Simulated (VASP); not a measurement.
Set up this calculation in VASP 6.6.1, as the native input.

```
Task                   : electron localisation function
Functional             : PBE
Potentials or basis    : VASP PAW PBE potentials, release 64 (F, Ge_d, Cl)
Cutoff                 : 520 eV
k mesh                 : 1 × 1 × 1
Occupations            : gaussian, width 0.01 eV
Spin                   : no spin polarisation
Further INCAR settings : ALGO = Normal; EDIFF = 1e-06
```

The structure of FGeCl lies in POSCAR:

```
GeClF
1.0
   11.0000000000      0.0000000000      0.0000000000
    0.0000000000     12.0000000000      0.0000000000
    0.0000000000      0.0000000000     10.0000000000
F Ge Cl
1 1 1
Direct
    0.5167272700      0.6241583300      0.5342250000
    0.4373454500      0.5089000000      0.4725750000
    0.5650181800      0.3793416700      0.5327050000
```

One way to write it, as run:

INCAR

```
ALGO = Normal ; EDIFF = 1E-6
ENCUT = 520 ; GGA = PE
ISIF = 2 ; ISMEAR = 0
LASPH = T ; LCHARG = T
LELF = T ; LREAL = F
LWAVE = F ; NELM = 100
PREC = Accurate ; SIGMA = 0.01
```

KPOINTS

```
k-points
0
Gamma
  1 1 1
```

Potentials or basis: VASP PAW PBE potentials, release 64 (F, Ge_d, Cl).

Run with:

```console
$ cat potpaw_PBE.64/F/POTCAR potpaw_PBE.64/Ge_d/POTCAR potpaw_PBE.64/Cl/POTCAR > POTCAR
$ mpirun -np 1 vasp_gam > vasp.out
```

Results of the run:

| Property | Result |
| --- | --- |
| Largest force | 0.787 eV/Å |
| Gap between the frontier levels | 3.75 eV |

It took 2.2 min on 1 thread of AMD EPYC 7R13 Processor (Zen 3), on a shared host, peak memory 1 GiB.
